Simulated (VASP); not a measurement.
Method: optB86b-vdW, VASP's PBE PAW potentials (set 64) (plane waves; VASP).

Input for VASP

**INCAR**
```
AGGAC=0.0
ALGO=Normal
EDIFF=1E-7
ENCUT=520
GGA=MK
ICHARG=11
ISMEAR=0
LASPH=.TRUE.
LCHARG=.FALSE.
LMAXMIX=6
LORBIT=11
LREAL=.FALSE.
LUSE_VDW=.TRUE.
LWAVE=.FALSE.
NELM=100
PARAM1=0.1234
PARAM2=1.0
PREC=Accurate
SIGMA=0.05
SYSTEM=Er
```

File KPOINTS:
```
k-points along high-symmetry lines
10
Line-mode
Reciprocal
  0.000000   0.000000   0.000000 ! GAMMA
  0.000000   0.500000   0.000000 ! M

  0.000000   0.500000   0.000000 ! M
 -0.333333   0.666667   0.000000 ! K

 -0.333333   0.666667   0.000000 ! K
  0.000000   0.000000   0.000000 ! GAMMA

  0.000000   0.000000   0.000000 ! GAMMA
  0.000000   0.000000   0.500000 ! A

  0.000000   0.000000   0.500000 ! A
  0.000000   0.500000   0.500000 ! L

  0.000000   0.500000   0.500000 ! L
 -0.333333   0.666667   0.500000 ! H

 -0.333333   0.666667   0.500000 ! H
  0.000000   0.000000   0.500000 ! A

  0.000000   0.500000   0.500000 ! L
  0.000000   0.500000   0.000000 ! M

 -0.333333   0.666667   0.500000 ! H
 -0.333333   0.666667   0.000000 ! K
```

POSCAR:
```
Er
1
    1.7704828188    -3.0665657657     0.0000000000
    1.7704828188     3.0665657657     0.0000000000
    0.0000000000     0.0000000000     5.4482648919
Er
2
Direct
  0.3333330000   0.6666670000   0.2500000000
  0.6666670000   0.3333330000   0.7500000000
```

POTCAR, in this order: Er_3 (PBE.64 set). Program: vasp_std. Read from the step before: CHGCAR.

Output of the run:

### OSZICAR
```
       N       E                     dE             d eps       ncg     rms          rms(c)
DAV:   1     0.538884354573E+02    0.53888E+02   -0.86980E+03  3927   0.137E+03
DAV:   2    -0.147148297982E+01   -0.55360E+02   -0.53682E+02  3913   0.556E+02
DAV:   3    -0.426118864921E+01   -0.27897E+01   -0.25982E+01  4260   0.655E+01
DAV:   4    -0.436546641180E+01   -0.10428E+00   -0.10199E+00  4154   0.970E+00
DAV:   5    -0.436846726762E+01   -0.30009E-02   -0.29703E-02  4095   0.204E+00
DAV:   6    -0.436861873580E+01   -0.15147E-03   -0.15113E-03  4023   0.341E-01
DAV:   7    -0.436862825807E+01   -0.95223E-05   -0.95181E-05  4044   0.763E-02
DAV:   8    -0.436862896604E+01   -0.70797E-06   -0.70737E-06  3336   0.175E-02
DAV:   9    -0.436862903018E+01   -0.64136E-07   -0.64418E-07  2755   0.567E-03
   1 F= -.43686290E+01 E0= -.43661535E+01  d E =-.495100E-02
```

OUTCAR:
```
 val. band max:        3.0856544801   @ k =  -0.1481   0.2963   0.0000

 cond. band min:       3.1861413395   @ k =   0.0000   0.3333   0.0000



 k-point     1 :       0.0000    0.0000    0.0000
  band No.  band energies     occupation
      1     -21.8877      2.00000
      2     -21.3165      2.00000
      3     -21.3165      2.00000
      4     -21.1967      2.00000
      5     -21.1967      2.00000
      6     -21.1373      2.00000
      7      -2.4816      2.00000
      8       0.7881      2.00000
      9       4.3847      0.00000
     10       5.0116      0.00000
     11       5.0141      0.00000
     12       5.5926      0.00000
     13       5.8039      0.00000

 k-point     2 :       0.0000    0.0556    0.0000
  band No.  band energies     occupation
      1     -21.8810      2.00000
      2     -21.3293      2.00000
      3     -21.3211      2.00000
      4     -21.2104      2.00000
      5     -21.1981      2.00000
      6     -21.1408      2.00000
      7      -2.4054      2.00000
      8       0.8621      2.00000
      9       4.2928      0.00000
     10       4.7983      0.00000
     11       5.0835      0.00000
     12       5.7123      0.00000
     13       5.8068      0.00000

 k-point     3 :       0.0000    0.1111    0.0000
  band No.  band energies     occupation
      1     -21.8614      2.00000
      2     -21.3661      2.00000
      3     -21.3341      2.00000
      4     -21.2496      2.00000
      5     -21.2025      2.00000
      6     -21.1512      2.00000
      7      -2.1813      2.00000
      8       1.0747      2.00000
      9       4.0387      0.00000
     10       4.3950      0.00000
     11       5.3029      0.00000
     12       5.4631      0.00000
     13       5.9064      0.00000

 k-point     4 :       0.0000    0.1667    0.0000
  band No.  band energies     occupation
      1     -21.8299      2.00000
      2     -21.4226      2.00000
      3     -21.3535      2.00000
      4     -21.3082      2.00000
...
```

The 4f electrons are frozen in the core of the lanthanide potential, so 4f levels and their magnetism are missing. Er is a metal: the "val. band max" and "cond. band min" above are only the sampled levels next to the Fermi level, not the edges of a gap. The density is held fixed in this step, so its total energy and stress have no physical meaning.

The compound is Er in the hcp structure. It was relaxed first.
